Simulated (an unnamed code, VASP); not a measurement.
**Two plane-wave programs on Sc3MoS2 (an interface model)**

```
Sc S Mo
1.0
     3.12517    0.00000    0.00000
    -1.56259    2.70648    0.00000
     0.00000    0.00000   25.08268
Sc S Mo
3 2 1
Direct
  0.33333 0.66667 0.27908
  0.66667 0.33333 0.38029
  0.33333 0.66667 0.48642
  0.66667 0.33333 0.55836
  0.66667 0.33333 0.68644
  0.33333 0.66667 0.62454
```

Alike in both runs: functional PBEsol; dispersion D4; k mesh 12 × 12 × 1; occupations methfessel-paxton of order 1, width 0.1 eV; no spin polarisation.

The unnamed code relaxed the structure, and its values are those at the end. VASP's run is a single point on that final structure, the one shown.

|  | VASP | unnamed code |
| --- | --- | --- |
| version | VASP 6.6.1 | unnamed code |
| potentials or method | VASP PAW PBE potentials, release 64 (Sc_sv, S, Mo_sv) | scalar-relativistic, plane waves, PAW |
| plane-wave cutoff (eV) | 520 | 420 |
| valence electrons in the cell | 59 | 59 |

The unnamed code gave:

- gap on the k mesh at the Fermi level (eV): none
- rms of the force components (eV/Å): 0.002

Problem. Estimate VASP's values.

Solution. gap on the k mesh at the Fermi level (eV): none; rms of the force components (eV/Å): 0.014.

A gap of «none» marks a metal or a gap that the smearing closes. The unnamed code warned: «pseudo_functional_mismatch».

Caveats: the PAW data sets were made with another functional, which shifts forces and pressure a little (VASP).

Time and hardware:

|  | unnamed code | VASP |
| --- | --- | --- |
| wall time | 21 s | not given |
| run on | 4 threads | 1 core |
| processor | Arm Neoverse V1 | Intel Xeon 6975P-C (Granite Rapids) |
| launch command | `dft run input.yaml --threads 4 --pin off --max-ram 10240MiB --backend cpu --events-out ev --progress --plain --runs-dir out` | `mpirun -np 1 vasp_std > vasp.out` |

Each time is that of a single run on a shared host, so it is rough. The unnamed code's time covers its whole relaxation, of 3 steps. The unnamed code was a development build.
